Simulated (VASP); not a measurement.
A run of VASP 6.6.1 is set up as follows.

File INCAR:

```
SYSTEM = InGaSbAs
PREC = Accurate
ENCUT = 520
EDIFF = 1E-7
ISMEAR = 0
SIGMA = 0.05
LREAL = .False.
LASPH = .True.
NELM = 60
ALGO = Normal
ISIF = 2
LWAVE = .False.
LCHARG = .True.
GGA = PE
LVHAR = .True.
KPAR = 2
```

File KPOINTS:

```
Automatic mesh
0
Gamma
  6 5 3
  0 0 0
```

POSCAR

```
InGaSbAs
1.0
    4.3290250800      0.0000000000      0.0000000000
    0.0000000000      6.1221659800      0.0000000000
    0.0000000000      0.0000000000      8.6581191575
Ga Sb In As
2 2 2 2
Direct
    0.0000000000      0.0000000000      0.0000000000
    0.5000000000      0.5000000000      0.2513513843
    0.0000000000      0.2500000000      0.2513513843
    0.5000000000      0.7500000000      0.0000000000
    0.0000000000      0.0000000000      0.5027027686
    0.5000000000      0.5000000000      0.7513513843
    0.0000000000      0.2500000000      0.7513513843
    0.5000000000      0.7500000000      0.5027027686
```

Potentials or basis: VASP PAW PBE potentials, release 64 (Ga_d, Sb, In_d, As).

Run with:

```sh
$ cat potpaw_PBE.64/Ga_d/POTCAR potpaw_PBE.64/Sb/POTCAR potpaw_PBE.64/In_d/POTCAR potpaw_PBE.64/As/POTCAR > POTCAR
$ mpirun -np 2 vasp_std > vasp.out
```

Problem. Predict the pressure.

Solution. 2.6 GPa.

Problem. What does it give for the largest force?

Solution. 1.394 eV/Å.

Stress tensor (GPa, compression positive):
```
2.14 0.00 0.00
0.00 2.45 0.10
0.00 0.10 3.16
```

Spin-orbit coupling is left out, which matters for the levels of Sb.

The VASP run behind this (8 atoms in its input) needed 2.9 min of wall time on 2 MPI ranks of Intel Xeon Platinum 8259CL (Skylake/Cascade Lake). The host was shared with other jobs.
